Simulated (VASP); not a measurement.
Computed with PBEsol GGA, VASP's PBE PAW potentials (set 64) (plane waves; VASP).

Input for VASP

POSCAR:
```
ZnCl2
1
    3.6498952546     0.0000000000     0.0000000000
    0.0000000000     3.6498952546     0.0000000000
    0.0000000000     0.0000000000    10.9456883227
Zn Cl
2 4
Direct
  0.0000000000   0.0000000000   0.0000000000
  0.5000000000   0.5000000000   0.5000000000
  0.5000000000   0.0000000000   0.1234493273
  0.5000000000   0.0000000000   0.6234493273
  0.0000000000   0.5000000000   0.3765506727
  0.0000000000   0.5000000000   0.8765506727
```

File KPOINTS:
```
k-points along high-symmetry lines
10
Line-mode
Reciprocal
  0.000000   0.000000   0.000000 ! GAMMA
  0.000000   0.500000   0.000000 ! X

  0.000000   0.500000   0.000000 ! X
  0.500000   0.500000   0.000000 ! M

  0.500000   0.500000   0.000000 ! M
  0.000000   0.000000   0.000000 ! GAMMA

  0.000000   0.000000   0.000000 ! GAMMA
  0.000000   0.000000   0.500000 ! Z

  0.000000   0.000000   0.500000 ! Z
  0.000000   0.500000   0.500000 ! R

  0.000000   0.500000   0.500000 ! R
  0.500000   0.500000   0.500000 ! A

  0.500000   0.500000   0.500000 ! A
  0.000000   0.000000   0.500000 ! Z

  0.000000   0.500000   0.000000 ! X
  0.000000   0.500000   0.500000 ! R

  0.500000   0.500000   0.000000 ! M
  0.500000   0.500000   0.500000 ! A
```

INCAR:
```
LREAL = F   # projection in real space or not
LASPH = T
ICHARG = 11   # fixed density
ALGO = Normal   # blocked Davidson
NELM = 100   # most electronic steps
EDIFF = 1E-7   # SCF stop (eV)
LWAVE = F
ENCUT = 400   # plane-wave cut-off (eV)
GGA = PS   # PBEsol
ISMEAR = 0   # Gaussian
LORBIT = 11
SYSTEM = ZnCl2
LCHARG = F
PREC = Accurate
SIGMA = 0.05   # width (eV)
LMAXMIX = 4   # l cut-off of mixed one-centre charges
```

POTCAR, in this order: Zn Cl (PBE.64 set). Program: vasp_std. Read from the step before: CHGCAR.

Output

**OSZICAR**
```
       N       E                     dE             d eps       ncg     rms          rms(c)
DAV:   1     0.409540203172E+03    0.40954E+03   -0.21191E+04  5580   0.148E+03
DAV:   2     0.305825641618E+02   -0.37896E+03   -0.36761E+03  6656   0.360E+02
DAV:   3    -0.160953914773E+02   -0.46678E+02   -0.46187E+02  6595   0.131E+02
DAV:   4    -0.172741535514E+02   -0.11788E+01   -0.11764E+01  6553   0.234E+01
DAV:   5    -0.172983614806E+02   -0.24208E-01   -0.24203E-01  6617   0.315E+00
DAV:   6    -0.172991811107E+02   -0.81963E-03   -0.81957E-03  6633   0.588E-01
DAV:   7    -0.172992168680E+02   -0.35757E-04   -0.35756E-04  7025   0.112E-01
DAV:   8    -0.172992181430E+02   -0.12750E-05   -0.12749E-05  6461   0.204E-02
DAV:   9    -0.172992182065E+02   -0.63497E-07   -0.63477E-07  6078   0.413E-03
   1 F= -.17299218E+02 E0= -.17299218E+02  d E =-.490289E-16
```

File OUTCAR:
```
 val. band max:       -0.6692820103   @ k =   0.0000   0.0000   0.0000

 cond. band min:       3.1309965913   @ k =   0.0000   0.0000   0.0000



 k-point     1 :       0.0000    0.0000    0.0000
  band No.  band energies     occupation
      1     -14.7888      2.00000
      2     -14.6134      2.00000
      3     -14.2874      2.00000
      4     -14.0850      2.00000
      5      -6.0044      2.00000
      6      -6.0044      2.00000
      7      -5.9894      2.00000
      8      -5.9894      2.00000
      9      -5.8524      2.00000
     10      -5.7878      2.00000
     11      -5.7198      2.00000
     12      -5.7020      2.00000
     13      -5.3835      2.00000
     14      -5.3835      2.00000
     15      -3.9025      2.00000
     16      -3.3989      2.00000
     17      -2.1466      2.00000
     18      -2.1466      2.00000
     19      -1.9558      2.00000
     20      -1.9558      2.00000
     21      -1.7808      2.00000
     22      -0.9280      2.00000
     23      -0.9280      2.00000
     24      -0.8436      2.00000
     25      -0.6693      2.00000
     26      -0.6693      2.00000
     27       3.1310      0.00000
     28       4.3626      0.00000
     29       5.0557      0.00000
     30       5.4083      0.00000
     31       7.9768      0.00000

 k-point     2 :       0.0000    0.0556    0.0000
  band No.  band energies     occupation
      1     -14.7780      2.00000
      2     -14.6046      2.00000
      3     -14.2830      2.00000
      4     -14.0836      2.00000
      5      -6.0044      2.00000
      6      -6.0033      2.00000
      7      -5.9907      2.00000
      8      -5.9885      2.00000
      9      -5.8447      2.00000
     10      -5.7786      2.00000
     11      -5.7138      2.00000
     12      -5.6964      2.00000
     13      -5.3873      2.00000
     14      -5.3873      2.00000
     15      -3.9025      2.00000
     16      -3.4290      2.00000
     17      -2.2070      2.00000
     18      -2.1322      2.00000
...
```

The density is held fixed in this step, so its total energy and stress have no physical meaning. Without a dispersion term in the relaxation, distances and binding between the weakly bound layers, chains or molecules are unreliable, and so is what depends on them.

The structure comes from a computed database's ZnCl2 entry (P4_2/nmc); how it stands against other phases isn't given here. It was relaxed first.
